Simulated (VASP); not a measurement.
All values below come from PBEsol GGA, VASP's PBE PAW potentials (set 64) (plane waves; VASP).

Input for VASP

File KPOINTS:
```
Automatic mesh
0
Gamma
14 14 14
0 0 0
```

### INCAR
```
ALGO  =  Normal
LMAXMIX  =  4
GGA  =  PS
ISIF  =  2
ISMEAR  =  1
LCHARG  =  .FALSE.
SIGMA  =  0.1   ! width (eV)
LWAVE  =  .FALSE.
LREAL  =  .FALSE.
SYSTEM  =  NbN
LASPH  =  .TRUE.   ! aspherical one-centre terms
EDIFF  =  1E-7   ! SCF stop (eV)
NELM  =  100
ENCUT  =  600   ! plane-wave cut-off (eV)
PREC  =  Accurate
```

### POSCAR
```
NbN
1
    0.0000000000     2.1449012190     2.1449012190
    2.1449012190     0.0000000000     2.1449012190
    2.1449012190     2.1449012190     0.0000000000
Nb N
1 1
Direct
  1.0000000000   0.0000000000   0.0000000000
  0.5000000000   0.5000000000   0.5000000000
```

POTCAR, in this order: Nb_sv N (PBE.64 set). Program: vasp_std.

Output

OSZICAR:
```
       N       E                     dE             d eps       ncg     rms          rms(c)
DAV:   1     0.193847421969E+03    0.19385E+03   -0.11478E+04  2704   0.165E+03
DAV:   2    -0.126861883073E+02   -0.20653E+03   -0.19947E+03  3104   0.546E+02
DAV:   3    -0.243315067955E+02   -0.11645E+02   -0.11188E+02  3794   0.112E+02
DAV:   4    -0.250352091265E+02   -0.70370E+00   -0.69895E+00  4029   0.267E+01
DAV:   5    -0.250621091269E+02   -0.26900E-01   -0.26835E-01  4034   0.402E+00    0.138E+01
DAV:   6    -0.219278356271E+02    0.31343E+01   -0.13695E+01  4461   0.390E+01    0.482E+00
DAV:   7    -0.218310362955E+02    0.96799E-01   -0.58556E-01  3593   0.920E+00    0.311E+00
DAV:   8    -0.218177532167E+02    0.13283E-01   -0.16632E-01  3754   0.423E+00    0.771E-01
DAV:   9    -0.218145144995E+02    0.32387E-02   -0.38806E-02  3693   0.196E+00    0.474E-01
DAV:  10    -0.218142684494E+02    0.24605E-03   -0.31414E-03  3756   0.767E-01    0.119E-01
DAV:  11    -0.218142073014E+02    0.61148E-04   -0.50391E-04  3536   0.235E-01    0.344E-02
DAV:  12    -0.218142072036E+02    0.97747E-07   -0.22086E-05  3959   0.649E-02    0.701E-03
DAV:  13    -0.218142071956E+02    0.79808E-08   -0.15481E-06  3880   0.137E-02    0.417E-03
DAV:  14    -0.218142074037E+02   -0.20807E-06   -0.15102E-07  2306   0.629E-03    0.814E-04
DAV:  15    -0.218142074213E+02   -0.17600E-07   -0.33335E-08  1737   0.220E-03
   1 F= -.21814207E+02 E0= -.21813965E+02  d E =-.727930E-03
```

**OUTCAR**
```
------------------------ aborting loop because EDIFF is reached ----------------------------------------
  FORCE on cell =-STRESS in cart. coord.  units (eV):
  Direction    XX          YY          ZZ          XY          YZ          ZX
  --------------------------------------------------------------------------------------
  Total        2.8591690      2.8591690      2.8591690      0.0000000      0.0000000     -0.0000000
  in kB      232.1125012    232.1125012    232.1125012      0.0000000      0.0000000     -0.0000000
  external PRESSURE =     232.1125012 kB  Pullay stress =       0.0000000 kB
  volume of cell :       19.74
      direct lattice vectors                 reciprocal lattice vectors
     0.000000000  2.144901219  2.144901219    -0.233110968  0.233110968  0.233110968
     2.144901219  0.000000000  2.144901219     0.233110968 -0.233110968  0.233110968
     2.144901219  2.144901219  0.000000000     0.233110968  0.233110968 -0.233110968
  FREE ENERGIE OF THE ION-ELECTRON SYSTEM (eV)
  ---------------------------------------------------
  free  energy   TOTEN  =       -21.8142074213 eV

  energy  without entropy=      -21.8134794911  energy(sigma->0) =      -21.81396478
```
(Selected blocks of OUTCAR.)

The compound is NbN in the rock salt structure, the cubic δ form, which competes with hexagonal ones. This cell was strained or had an atom moved on purpose. VASP warned that the highest band is occupied, so more bands are needed.
